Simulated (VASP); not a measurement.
Calculation: PW91 GGA, VASP's PBE PAW potentials (set 64) (plane waves; VASP 6.6.1).

Input for VASP

### POSCAR
```
ZrS2
1.0
  1.8478139665  -3.2005076956   0.0000000000
  1.8478139665   3.2005076956   0.0000000000
  0.0000000000   0.0000000000   6.5122937912
Zr S
1 2
direct
  0.0000000000   0.0000000000   1.0000000000
  0.3333330000   0.6666670000   0.2213691355
  0.6666670000   0.3333330000   0.7786308645
```

**INCAR**
```
! general
SYSTEM  = ZrS2
PREC    = Accurate
ENCUT   = 520
LREAL   = .FALSE.
LASPH   = .TRUE.   ! aspherical one-centre terms

! electronic loop
EDIFF   = 1E-6   ! SCF stop (eV)
NELM    = 100
ALGO    = Normal   ! blocked Davidson
LMAXMIX = 4

! smearing
ISMEAR  = 0
SIGMA   = 0.05

! functional
GGA     = 91   ! PW91

! ions
IBRION  = 2
NSW     = 60   ! most ionic steps
ISIF    = 3
EDIFFG  = -0.02

! output
LWAVE   = .FALSE.
LCHARG  = .FALSE.
```

### KPOINTS
```
Automatic mesh
0
Gamma
6 6 3
0 0 0
```

POTCAR, in this order: Zr_sv S (PBE.64 set). Program: vasp_std.

Output of the run:

File OUTCAR:
```
 ion  position               nearest neighbor table
   1  0.000  0.000  0.000-   2 2.58   3 2.58   3 2.58   2 2.58   3 2.58   2 2.58
   2  0.333  0.667  0.221-   1 2.58   1 2.58   1 2.58
   3  0.667  0.333  0.779-   1 2.58   1 2.58   1 2.58
  LATTYP: Found a hexagonal cell.
 ALAT       =     3.6956279526
 C/A-ratio  =     1.7621616339
 Subroutine PRICEL returns:
 Original cell was already a primitive cell.
 Subroutine GETGRP returns: Found 12 space group operations
The static configuration has the point symmetry D_3d.
The dynamic configuration has the point symmetry D_3d.
 Subroutine INISYM returns: Found 12 space group operations
 Subroutine IBZKPT returns following result:
 Found     17 irreducible k-points:

 Following reciprocal coordinates:
            Coordinates               Weight
  0.000000  0.000000  0.000000      1.000000
  0.166667  0.000000  0.000000      6.000000
  0.333333 -0.000000  0.000000      6.000000
  0.500000 -0.000000  0.000000      3.000000
  0.166667  0.166667  0.000000      6.000000
  0.333333  0.166667  0.000000     12.000000
  0.333333  0.333333  0.000000      2.000000
  0.000000  0.000000  0.333333      2.000000
  0.166667  0.000000  0.333333      6.000000
  0.000000  0.166667  0.333333      6.000000
  0.333333 -0.000000  0.333333      6.000000
 -0.000000  0.333333  0.333333      6.000000
  0.500000 -0.000000  0.333333      6.000000
  0.166667  0.166667  0.333333     12.000000
  0.333333  0.166667  0.333333     12.000000
 -0.166667  0.500000  0.333333     12.000000
  0.333333  0.333333  0.333333      4.000000
   k-points           NKPTS =     17   k-points in BZ     NKDIM =     17   number of bands    NBANDS=     16
   number of dos      NEDOS =    301   number of ions     NIONS =      3
   total plane-waves  NPLWV =  37632
   dimension x,y,z NGX =    28 NGY =   28 NGZ =   48
   dimension x,y,z NGXF=    56 NGYF=   56 NGZF=   96
   ions per type =               1   2
   PREC   = accura    normal or accurate (medium, high low for compatibility)
   ISTART =      0    job   : 0-new  1-cont  2-samecut
   ICHARG =      2    charge: 1-file 2-atom 10-const
   ISPIN  =      1    spin polarized calculation?
   LNONCOLLINEAR =      F non collinear calculations
   LSORBIT =      F    spin-orbit coupling
   INIWAV =      1    electr: 0-lowe 1-rand  2-diag
   ENCUT  =  520.0 eV  38.22 Ry    6.18 a.u.   6.87  6.87 12.11*2*pi/ulx,y,z
   NELM   =    100;   NELMIN=  2; NELMDL= -5     # of ELM steps
   EDIFF  = 0.1E-05   stopping-criterion for ELM
   LREAL  =      F    real-space projection
   NLSPLINE    = F    spline interpolate recip. space projectors
   LMAXMIX     =    4 max onsite mixed and CHGCAR
   VOSKOWN=      0    Vosko Wilk Nusair interpolation
   EDIFFG = -.2E-01   stopping-criterion for IOM
   NSW    =     60    number of steps for IOM
   NBLOCK =      1;   KBLOCK =     60    inner block; outer block
   IBRION =      2    ionic relax: 0-MD 1-quasi-New 2-CG
   NFREE  =      1    steps in history (QN), initial steepest desc. (CG)
   ISIF   =      3    stress and relaxation
   ISYM   =      2    0-nonsym 1-usesym 2-fastsym
   TEIN   =    0.0    initial temperature
   TEBEG  =    0.0;   TEEND  =   0.0 temperature during run
   SMASS  =  -3.00    Nose mass-parameter (am)
   PSTRESS=    0.0 pullay stress
   NELECT =      24.0000    total number of electrons
   EFERMI =   0.00;   METHOD = LEGACY
   ISMEAR =     0;   SIGMA  =   0.05  broadening in eV -4-tet -1-fermi 0-gaus
   IALGO  =     38    algorithm
   LDIAG  =      T    sub-space diagonalisation (order eigenvalues)
   IMIX   =      4    mixing-type and parameters
     AMIX     =   0.40;   BMIX     =  1.00
     AMIX_MAG =   1.60;   BMIX_MAG =  1.00
     AMIN     =   0.10
...
```

**OSZICAR**
```
       N       E                     dE             d eps       ncg     rms          rms(c)
DAV:   1     0.181529394025E+03    0.18153E+03   -0.11862E+04   544   0.136E+03
DAV:   2    -0.123947944873E+02   -0.19392E+03   -0.19146E+03   696   0.307E+02
DAV:   3    -0.235181508150E+02   -0.11123E+02   -0.11108E+02   968   0.713E+01
DAV:   4    -0.237544476067E+02   -0.23630E+00   -0.23622E+00   768   0.936E+00
DAV:   5    -0.237610554578E+02   -0.66079E-02   -0.66073E-02   904   0.130E+00    0.162E+01
DAV:   6    -0.215300381675E+02    0.22310E+01   -0.93492E+00   640   0.170E+01    0.807E+00
DAV:   7    -0.214765643396E+02    0.53474E-01   -0.67563E-01   832   0.496E+00    0.374E+00
DAV:   8    -0.214794849655E+02   -0.29206E-02   -0.89664E-02   720   0.201E+00    0.673E-01
DAV:   9    -0.214805527106E+02   -0.10677E-02   -0.11293E-02   776   0.721E-01    0.454E-01
DAV:  10    -0.214808022154E+02   -0.24950E-03   -0.16912E-03   768   0.298E-01    0.148E-01
DAV:  11    -0.214808575758E+02   -0.55360E-04   -0.14177E-04   712   0.837E-02    0.509E-02
DAV:  12    -0.214809059241E+02   -0.48348E-04   -0.76226E-05   656   0.594E-02    0.281E-02
DAV:  13    -0.214809105262E+02   -0.46021E-05   -0.32912E-06   776   0.114E-02    0.990E-03
DAV:  14    -0.214809125677E+02   -0.20415E-05   -0.36140E-06   632   0.125E-02    0.171E-03
DAV:  15    -0.214809126787E+02   -0.11101E-06   -0.13067E-07   440   0.256E-03
   1 F= -.21480913E+02 E0= -.21480913E+02  d E =-.214809E+02
       N       E                     dE             d eps       ncg     rms          rms(c)
DAV:   1    -0.214818437292E+02   -0.93116E-03   -0.35930E-02   552   0.162E+00    0.212E-01
DAV:   2    -0.214812723845E+02    0.57134E-03   -0.21147E-03   728   0.304E-01    0.886E-02
DAV:   3    -0.214811446188E+02    0.12777E-03   -0.30348E-04   696   0.141E-01    0.336E-02
DAV:   4    -0.214811307731E+02    0.13846E-04   -0.70090E-05   864   0.541E-02    0.227E-02
DAV:   5    -0.214811324650E+02   -0.16919E-05   -0.75843E-06   704   0.182E-02    0.883E-03
DAV:   6    -0.214811339005E+02   -0.14355E-05   -0.27160E-06   576   0.115E-02    0.258E-03
DAV:   7    -0.214811342254E+02   -0.32491E-06   -0.43048E-07   336   0.462E-03
   2 F= -.21481134E+02 E0= -.21481134E+02  d E =-.221547E-03
       N       E                     dE             d eps       ncg     rms          rms(c)
DAV:   1    -0.214813310042E+02   -0.19710E-03   -0.86823E-03   560   0.798E-01    0.104E-01
DAV:   2    -0.214811922085E+02    0.13880E-03   -0.51184E-04   720   0.150E-01    0.437E-02
DAV:   3    -0.214811614726E+02    0.30736E-04   -0.73249E-05   704   0.693E-02    0.165E-02
DAV:   4    -0.214811584477E+02    0.30249E-05   -0.16961E-05   864   0.266E-02    0.112E-02
DAV:   5    -0.214811592572E+02   -0.80955E-06   -0.15808E-06   344   0.897E-03
   3 F= -.21481159E+02 E0= -.21481159E+02  d E =-.246579E-03
       N       E                     dE             d eps       ncg     rms          rms(c)
DAV:   1    -0.214820271088E+02   -0.86866E-03   -0.31034E-02   592   0.157E+00    0.247E-01
DAV:   2    -0.214813224029E+02    0.70471E-03   -0.25541E-03   640   0.430E-01    0.977E-02
DAV:   3    -0.214811666554E+02    0.15575E-03   -0.51259E-04   784   0.156E-01    0.333E-02
DAV:   4    -0.214811662288E+02    0.42660E-06   -0.49066E-05   904   0.433E-02    0.282E-02
DAV:   5    -0.214811684979E+02   -0.22692E-05   -0.14807E-05   856   0.227E-02    0.782E-03
DAV:   6    -0.214811680528E+02    0.44514E-06   -0.39856E-06   744   0.118E-02
   4 F= -.21481168E+02 E0= -.21481168E+02  d E =-.879555E-05
       N       E                     dE             d eps       ncg     rms          rms(c)
DAV:   1    -0.214813919481E+02   -0.22345E-03   -0.70313E-03   592   0.745E-01    0.118E-01
DAV:   2    -0.214812299333E+02    0.16201E-03   -0.57270E-04   640   0.204E-01    0.466E-02
DAV:   3    -0.214811936540E+02    0.36279E-04   -0.11702E-04   768   0.745E-02    0.160E-02
DAV:   4    -0.214811948379E+02   -0.11839E-05   -0.10863E-05   896   0.204E-02    0.134E-02
DAV:   5    -0.214811977481E+02   -0.29102E-05   -0.32205E-06   648   0.107E-02    0.368E-03
DAV:   6    -0.214811985183E+02   -0.77028E-06   -0.70662E-07   344   0.612E-03
   5 F= -.21481199E+02 E0= -.21481199E+02  d E =-.392611E-04
```

OUTCAR:
```
------------------------ aborting loop because EDIFF is reached ----------------------------------------
  FORCE on cell =-STRESS in cart. coord.  units (eV):
  Direction    XX          YY          ZZ          XY          YZ          ZX
  --------------------------------------------------------------------------------------
  Total        0.0009065      0.0009065      0.0085617     -0.0000000      0.0000000      0.0000000
  in kB        0.0188708      0.0188708      0.1782303     -0.0000000      0.0000000      0.0000000
  external PRESSURE =       0.0719906 kB  Pullay stress =       0.0000000 kB
  volume of cell :       76.96
      direct lattice vectors                 reciprocal lattice vectors
     1.844358548 -3.194522734  0.000000000     0.271096962 -0.156517903  0.000000000
     1.844358548  3.194522734 -0.000000000     0.271096962  0.156517903  0.000000000
     0.000000000  0.000000000  6.531429743     0.000000000  0.000000000  0.153105834
 POSITION                                       TOTAL-FORCE (eV/Angst)
 -----------------------------------------------------------------------------------
      0.00000     -0.00000      0.00000        -0.000000     -0.000000      0.000000
      1.84436      1.06484      1.44709         0.000000      0.000000     -0.011331
      1.84436     -1.06484      5.08434         0.000000     -0.000000      0.011331
 -----------------------------------------------------------------------------------
    total drift:                                0.000000      0.000000      0.000000
  FREE ENERGIE OF THE ION-ELECTRON SYSTEM (eV)
  ---------------------------------------------------
  free  energy   TOTEN  =       -21.4811985183 eV

  energy  without entropy=      -21.4811985183  energy(sigma->0) =      -21.48119852

 reached required accuracy - stopping structural energy minimisation
```
(Selected blocks of OUTCAR.)

**CONTCAR**
```
ZrS2
   1.00000000000000
     1.8443585475702995   -3.1945227343249862    0.0000000000000000
     1.8443585475702995    3.1945227343249862   -0.0000000000000000
     0.0000000000000000    0.0000000000000000    6.5314297425865222
  Zr              S
     1     2
Direct
     0.0000000000000000    0.0000000000000000    0.0000000000000000
     0.3333330000000032    0.6666669999999968    0.2215580999865181
     0.6666669999999968    0.3333330000000032    0.7784419000134819
```

Without a dispersion term in the relaxation, distances and binding between the weakly bound layers, chains or molecules are unreliable, and so is what depends on them.

The compound is ZrS2 in the 1T layered structure. This run relaxes it. Symmetry was kept, so distortions that lower it aren't found. The start is the result of an earlier pass.
